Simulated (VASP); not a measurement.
These are PBEsol GGA, VASP's PBE PAW potentials (set 64) (plane waves; VASP) values and carry that method's errors.

A VASP calculation is set up with these files.

KPOINTS:
```
Regular mesh
0
gamma
 4 6 6
```

**POSCAR**
```
Si
1
    5.2490533248     0.0000000000     0.0000000000
    0.0000000000     3.7381557438     0.0000000000
    0.0000000000     0.0000000000     3.9295221231
Si
4
Direct
  0.0043914910   0.0000000000   1.0000000000
  0.2456085090   1.0000000000   0.5000000000
  0.5043914910   0.5000000000   0.5000000000
  0.7456085090   0.5000000000   1.0000000000
```

INCAR:
```
SYSTEM = Si
PREC = Accurate
ENCUT = 500
EDIFF = 1E-6
NELM = 100
ALGO = Normal
LREAL = .FALSE.
LASPH = .TRUE.
ISMEAR = 0
SIGMA = 0.05
GGA = PS
LWAVE = .FALSE.
LCHARG = .FALSE.
IBRION = 2
ISIF = 3
NSW = 30
EDIFFG = -0.01
LATTICE_CONSTRAINTS = .FALSE. .FALSE. .TRUE.
```

POTCAR, in this order: Si (PBE.64 set). Program: vasp_std.

The run wrote:

File OUTCAR:
```
 ion  position               nearest neighbor table
   1  0.004  0.000  0.000-   4 2.31   4 2.31   2 2.34   2 2.34
   2  0.246  0.000  0.500-   3 2.31   3 2.31   1 2.34   1 2.34
   3  0.504  0.500  0.500-   2 2.31   2 2.31   4 2.34   4 2.34
   4  0.746  0.500  0.000-   1 2.31   1 2.31   3 2.34   3 2.34
  LATTYP: Found a simple orthorhombic cell.
 ALAT       =     3.7381557438
 B/A-ratio  =     1.0511927251
 C/A-ratio  =     1.4041826196
 Subroutine PRICEL returns following result:
  LATTYP: Found a body centered orthorhombic cell.
 ALAT       =     3.7381557438
 B/A-ratio  =     1.0511927251
 C/A-ratio  =     1.4041826196
 Subroutine GETGRP returns: Found  8 space group operations
The static configuration has the point symmetry C_2v.
 The point group associated with its full space group is D_2h.
The dynamic configuration has the point symmetry C_2v.
 Subroutine INISYM returns: Found  8 space group operations
 Subroutine IBZKPT returns following result:
 Found     48 irreducible k-points:

 Following reciprocal coordinates:
            Coordinates               Weight
  0.000000  0.000000  0.000000      1.000000
...
```

File OSZICAR:
```
       N       E                     dE             d eps       ncg     rms          rms(c)
DAV:   1     0.293596409392E+02    0.29360E+02   -0.58938E+03  1152   0.102E+03
DAV:   2    -0.209546482471E+02   -0.50314E+02   -0.45845E+02  1524   0.143E+02
DAV:   3    -0.233392203212E+02   -0.23846E+01   -0.23370E+01  1496   0.288E+01
DAV:   4    -0.233792898130E+02   -0.40069E-01   -0.39976E-01  1408   0.455E+00
DAV:   5    -0.233801618291E+02   -0.87202E-03   -0.87181E-03  1444   0.604E-01    0.738E+00
DAV:   6    -0.230250735378E+02    0.35509E+00   -0.18210E-01  1336   0.240E+00    0.444E+00
DAV:   7    -0.228753267229E+02    0.14975E+00   -0.32845E-01  1284   0.327E+00    0.328E-01
DAV:   8    -0.228754260313E+02   -0.99308E-04   -0.24326E-02  1360   0.107E+00    0.146E-01
DAV:   9    -0.228752184964E+02    0.20753E-03   -0.13100E-03  1332   0.249E-01    0.993E-02
DAV:  10    -0.228752753997E+02   -0.56903E-04   -0.10833E-04  1400   0.741E-02    0.296E-02
DAV:  11    -0.228752821377E+02   -0.67380E-05   -0.27090E-05  1304   0.358E-02    0.777E-03
DAV:  12    -0.228752815382E+02    0.59953E-06   -0.46244E-06  1392   0.131E-02
   1 F= -.22875282E+02 E0= -.22874977E+02  d E =-.228753E+02
```

OUTCAR:
```
------------------------ aborting loop because EDIFF is reached ----------------------------------------
  FORCE on cell =-STRESS in cart. coord.  units (eV):
  Direction    XX          YY          ZZ          XY          YZ          ZX
  --------------------------------------------------------------------------------------
  Total        2.5502068      3.1550672      0.0118242      0.0000000      0.0000000      0.0000000
  in kB       52.9917027     65.5603219      0.2456989      0.0000000      0.0000000      0.0000000
  external PRESSURE =      39.5992412 kB  Pullay stress =       0.0000000 kB
  volume of cell :       77.10
      direct lattice vectors                 reciprocal lattice vectors
     5.249053325  0.000000000  0.000000000     0.190510543  0.000000000  0.000000000
     0.000000000  3.738155744  0.000000000     0.000000000  0.267511594  0.000000000
     0.000000000  0.000000000  3.929522123     0.000000000  0.000000000  0.254483871
 POSITION                                       TOTAL-FORCE (eV/Angst)
 -----------------------------------------------------------------------------------
      0.02305      0.00000      0.00000        -0.004146     -0.000000      0.000000
      1.28921      0.00000      1.96476         0.004146     -0.000000     -0.000000
      2.64758      1.86908      1.96476        -0.004146      0.000000      0.000000
      3.91374      1.86908      0.00000         0.004146      0.000000     -0.000000
 -----------------------------------------------------------------------------------
    total drift:                                0.000000      0.000000      0.000000
  FREE ENERGIE OF THE ION-ELECTRON SYSTEM (eV)
  ---------------------------------------------------
  free  energy   TOTEN  =       -22.8752815382 eV

  energy  without entropy=      -22.8746726011  energy(sigma->0) =      -22.87497707

 reached required accuracy - stopping structural energy minimisation
```
(Selected blocks of OUTCAR.)

The compound is Si in the diamond structure. This cell models a (110) film as a periodic bulk crystal without surfaces, held at a nominal in-plane strain of -3 % and -3 % while the third axis relaxes. The strains are only nominal: equal strains of cubic Si would keep the ratio of the in-plane lengths at √2, but here it is 1.404. The unstrained reference was thus not quite cubic, and the in-plane stresses on this coarse k-mesh are rough.
